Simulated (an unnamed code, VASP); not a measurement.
**SnSe2 (1T-SnSe2 3 layers, AB): VASP beside the unnamed code**

Aim: how closely do two programs agree when they are given the same cell, functional and k mesh? The cell is taken from a series of runs on this material, whose earlier steps may have relaxed, scaled, displaced or heated it; both programs get it as it stands.

Calculated with the unnamed code; plane waves, with VASP 6.6.1 beside it; PBE with D3(BJ).

## Step 1: The structure

The cell holds 9 atoms: 6 Se and 3 Sn. Cell: a = 3.823 Å, b = 3.823 Å, c = 34.300 Å, α = 90.0°, β = 90.0°, γ = 120.0°. Vacuum lies along c.

## Step 2: VASP: single point, PBE with D3(BJ)

A single point takes one fixed geometry, so differences don't come from the geometry; what else differs is listed under the comparison.

Lines of VASP's logs that name or quote its potential files are left out.

Input file INCAR:

```
SYSTEM = SnSe2
PREC = Accurate
ENCUT = 400
EDIFF = 1E-06
NELM = 120
ISMEAR = -1
SIGMA = 0.02585
LREAL = .FALSE.
ALGO = Normal
GGA = PE
IVDW = 12
NBANDS = 48
LORBIT = 11
LWAVE = .FALSE.
LCHARG = .FALSE.
ISIF = 2
LDIPOL = .TRUE.
IDIPOL = 3
DIPOL = 0.5 0.5 0.495
LVHAR = .TRUE.
LASPH = .TRUE.
GGA_COMPAT = .FALSE.
EFERMI = MIDGAP
NELMDL = -8
KPAR = 2
```

Input file POSCAR:

```
SnSe2
1.0
    3.8227809573      0.0000000000      0.0000000000
   -1.9113904787      3.3106254222      0.0000000000
    0.0000000000      0.0000000000     34.2997801933
Se Sn
6 3
Direct
    0.6666666667      0.3333333333      0.2623923521
    0.3333333333      0.6666666667      0.3556190145
    0.0000000000      0.0000000000      0.4440316587
    0.6666666667      0.3333333333      0.5373131413
    0.6666666667      0.3333333333      0.6441815767
    0.3333333333      0.6666666667      0.7376076479
    0.0000000000      0.0000000000      0.3090209053
    0.3333333333      0.6666666667      0.4906469072
    0.0000000000      0.0000000000      0.6909032087
```

Input file KPOINTS:

```
Automatic mesh
0
Gamma
12 12 1
0 0 0
```

PAW data sets: Se and Sn_d (PBE family, release 64).

Launch:

```bash
mpirun -np 2 vasp_std
```

Numbers of over 12 decimals in the logs are rounded to 6 here.

The log of the run:

```text
[banner, memory and clock lines left out]
running    2 mpi-ranks, on    1 nodes
 distrk:  each k-point on    1 cores,    2 groups
 distr:  one band on    1 cores,    1 groups

 POSCAR found type information on POSCAR SeSn
 POSCAR found :  2 types and       9 ions
 LDA part: xc-table for (Slater+PW92), standard interpolation
 POSCAR, INCAR and KPOINTS ok, starting setup
 FFT: planning ... GRIDC
 FFT: planning ... GRID_SOFT
 FFT: planning ... GRID
 WAVECAR not read
 entering main loop
       N       E                     dE             d eps       ncg     rms          rms(c)
DAV:   1     0.663781940493E+03    0.66378E+03   -0.30440E+04  2064   0.131E+03
DAV:   2     0.551591505991E+02   -0.60862E+03   -0.59163E+03  2040   0.329E+02
DAV:   3    -0.316863682862E+02   -0.86846E+02   -0.84571E+02  2160   0.148E+02
DAV:   4    -0.361352724797E+02   -0.44489E+01   -0.43938E+01  2176   0.359E+01
DAV:   5    -0.362839970476E+02   -0.14872E+00   -0.14856E+00  2416   0.651E+00
DAV:   6    -0.362897693365E+02   -0.57723E-02   -0.57712E-02  2640   0.118E+00
DAV:   7    -0.362899815484E+02   -0.21221E-03   -0.21220E-03  2680   0.202E-01
DAV:   8    -0.362899862331E+02   -0.46847E-05   -0.46848E-05  2712   0.302E-02    0.844E+00
DAV:   9    -0.355339408272E+02    0.75605E+00   -0.15110E+00  2480   0.922E+00    0.544E+00
DAV:  10    -0.354930478767E+02    0.40893E-01   -0.75325E-01  2336   0.381E+00    0.853E-01
DAV:  11    -0.354797147570E+02    0.13333E-01   -0.76240E-02  2416   0.207E+00    0.494E-01
DAV:  12    -0.354810021446E+02   -0.12874E-02   -0.84671E-03  2232   0.378E-01    0.121E-01
DAV:  13    -0.354811013747E+02   -0.99230E-04   -0.68630E-04  2512   0.206E-01    0.578E-02
DAV:  14    -0.354812043671E+02   -0.10299E-03   -0.22550E-04  2120   0.650E-02    0.190E-02
[...]
DAV:  18    -0.354813847696E+02   -0.74769E-04   -0.51789E-06  1688   0.801E-03    0.262E-03
DAV:  19    -0.354814274760E+02   -0.42706E-04   -0.33735E-06  1688   0.501E-03    0.326E-03
DAV:  20    -0.354814420144E+02   -0.14538E-04   -0.70990E-07  1480   0.278E-03    0.190E-03
DAV:  21    -0.354814516092E+02   -0.95948E-05   -0.42044E-07  1432   0.188E-03    0.477E-04
DAV:  22    -0.354814539077E+02   -0.22985E-05   -0.81412E-08  1360   0.117E-03    0.431E-04
DAV:  23    -0.354814562350E+02   -0.23273E-05   -0.90376E-08  1408   0.865E-04    0.361E-04
DAV:  24    -0.354814573108E+02   -0.10758E-05   -0.33161E-08  1320   0.553E-04    0.135E-04
DAV:  25    -0.354814580384E+02   -0.72763E-06   -0.30205E-08  1368   0.438E-04
   1 F= -.38244746E+02 E0= -.38244743E+02  d E =-.578010E-05
```

From OUTCAR (step 2):

```text
ion  position               nearest neighbor table
   1  0.667  0.333  0.262-   7 2.73   7 2.73   7 2.73
   2  0.333  0.667  0.356-   7 2.73   7 2.73   7 2.73
   3  0.000  0.000  0.444-   8 2.73   8 2.73   8 2.73
   4  0.667  0.333  0.537-   8 2.73   8 2.73   8 2.73
   5  0.667  0.333  0.644-   9 2.73   9 2.73   9 2.73
   6  0.333  0.667  0.738-   9 2.73   9 2.73   9 2.73
   7  0.000  0.000  0.309-   2 2.73   2 2.73   2 2.73   1 2.73   1 2.73   1 2.73
   8  0.333  0.667  0.491-   3 2.73   3 2.73   3 2.73   4 2.73   4 2.73   4 2.73
   9  0.000  0.000  0.691-   6 2.73   6 2.73   6 2.73   5 2.73   5 2.73   5 2.73

  LATTYP: Found a hexagonal cell.
 ALAT       =     3.8227809573
 C/A-ratio  =     8.9724681002

 Subroutine GETGRP returns: Found  6 space group operations
 (whereof  6 operations were pure point group operations)

The static configuration has the point symmetry C_3v.

 Found     19 irreducible k-points:

   k-points           NKPTS =     19   k-points in BZ     NKDIM =     19   number of bands    NBANDS=     48

   dimension x,y,z NGX =    28 NGY =   28 NGZ =  224
   dimension x,y,z NGXF=    56 NGYF=   56 NGZF=  448

   ENCUT  =  400.0 eV  29.40 Ry    5.42 a.u.   6.23  6.23 55.93*2*pi/ulx,y,z

   NELECT =      78.0000    total number of electrons

 k-points in reciprocal lattice and weights: Automatic mesh
   0.00000000  0.00000000  0.00000000       0.007
   0.08333333 -0.00000000  0.00000000       0.042
   0.16666667 -0.00000000  0.00000000       0.042
   0.25000000  0.00000000  0.00000000       0.042
   0.33333333  0.00000000  0.00000000       0.042
   0.41666667  0.00000000  0.00000000       0.042
   0.50000000  0.00000000  0.00000000       0.021
   0.08333333  0.08333333  0.00000000       0.042
   0.16666667  0.08333333  0.00000000       0.083
[...]
0.33333333  0.25000000  0.00000000       0.083
   0.33333333  0.33333333  0.00000000       0.014

 dipolmoment           0.000000      0.000000      0.000327 electrons x Angstroem

 average (electrostatic) potential at core
       1 -58.0158       2 -58.0452       3 -58.0467       4 -58.0311       5 -58.0232
       6 -58.0094       7-107.3693       8-107.3700       9-107.3558

 E-fermi :  -0.3069

 k-point     1 :       0.0000    0.0000    0.0000
  band No.  band energies     occupation
    ...
     35      -0.7350      2.00000
     36      -0.6674      2.00000
     37      -0.6674      2.00000
     38      -0.6367      1.99999
     39      -0.6367      1.99999
     40       0.6665      0.00000
     41       1.1375      0.00000
     42       1.6355      0.00000
     43       2.5009      0.00000
     44       2.5463      0.00000
    ...

 k-point     2 :       0.0833   -0.0000    0.0000
  band No.  band energies     occupation
    ...
     35      -1.0009      2.00000
     36      -0.8999      2.00000
     37      -0.6851      2.00000
     38      -0.6052      1.99998
     39      -0.5671      1.99992
     40       1.1498      0.00000
     41       1.4846      0.00000
     42       1.8236      0.00000
     43       2.9310      0.00000
     44       2.9726      0.00000
    ...

 k-point     3 :       0.1667   -0.0000    0.0000
  band No.  band energies     occupation
    ...
     35      -1.4281      2.00000
     36      -0.9328      2.00000
     37      -0.7085      2.00000
     38      -0.6092      1.99998
     39      -0.5565      1.99987
     40       1.5397      0.00000
     41       1.6557      0.00000
     42       1.7654      0.00000
     43       3.1253      0.00000
     44       3.3335      0.00000
    ...

 Edisp (eV)   -2.76329

  Total       0.03014     0.03014     0.04459    -0.00000    -0.00000     0.00000
  in kB       0.11125     0.11125     0.16457    -0.00000    -0.00000     0.00000
  external pressure =        0.13 kB  Pullay stress =        0.00 kB

  energy-cutoff  :      400.00
  volume of cell :      434.09
      direct lattice vectors                 reciprocal lattice vectors
     3.822780957  0.000000000  0.000000000     0.261589668  0.151028865  0.000000000
    -1.911390479  3.310625422  0.000000000     0.000000000  0.302057730  0.000000000
     0.000000000  0.000000000 34.299780193     0.000000000  0.000000000  0.029154706

 POSITION                                       TOTAL-FORCE (eV/Angst)
 -----------------------------------------------------------------------------------
      1.91139      1.10354      9.00000        -0.000000      0.000000     -0.013696
     -0.00000      2.20708     12.19765        -0.000000      0.000000      0.013242
      0.00000      0.00000     15.23019         0.000000      0.000000     -0.013950
      1.91139      1.10354     18.42972         0.000000      0.000000      0.013217
      1.91139      1.10354     22.09529         0.000000      0.000000     -0.014189
     -0.00000      2.20708     25.29978         0.000000     -0.000000      0.013727
      0.00000      0.00000     10.59935        -0.000000      0.000000     -0.001663
     -0.00000      2.20708     16.82908         0.000000     -0.000000      0.001988
      0.00000      0.00000     23.69783         0.000000      0.000000      0.001324
 -----------------------------------------------------------------------------------
    total drift:                               -0.000000      0.000000      0.000413

  FREE ENERGIE OF THE ION-ELECTRON SYSTEM (eV)
  ---------------------------------------------------
  free  energy   TOTEN  =       -38.2447457280 eV

  energy  without entropy=      -38.2447399479  energy(sigma->0) =      -38.24474284

 vacuum level on the upper side and lower side of the slab         5.378         5.373

 total charge
# of ion       s       p       d       tot
------------------------------------------
    1        1.483   2.308   0.025   3.816
    2        1.486   2.306   0.026   3.818
    3        1.486   2.305   0.027   3.817
    4        1.485   2.306   0.026   3.816
    5        1.485   2.305   0.025   3.816
    6        1.483   2.306   0.025   3.814
    7        1.058   1.008  10.094  12.160
    8        1.060   1.007  10.094  12.161
    9        1.059   1.005  10.093  12.158
--------------------------------------------------
tot         12.085  16.855  30.435  59.376

[... 3 further parts left out ...]
```

(Part 1 of 2 ends here.)

[Lines on the potential files, build, host, timing and source positions are cut from VASP's logs without a mark.]

[Logs are printed without paths, hosts, clocks, repeated set-up lines and the standing remarks that a program may print on its own settings, such as how far it seeks lower states.]

[Hosts, paths, dates, database ids (printed as entryN), source tags and the programs' standing remarks are cut or masked in the printed files.]

[VASP runs that did not converge can be left out without a line of their own.]
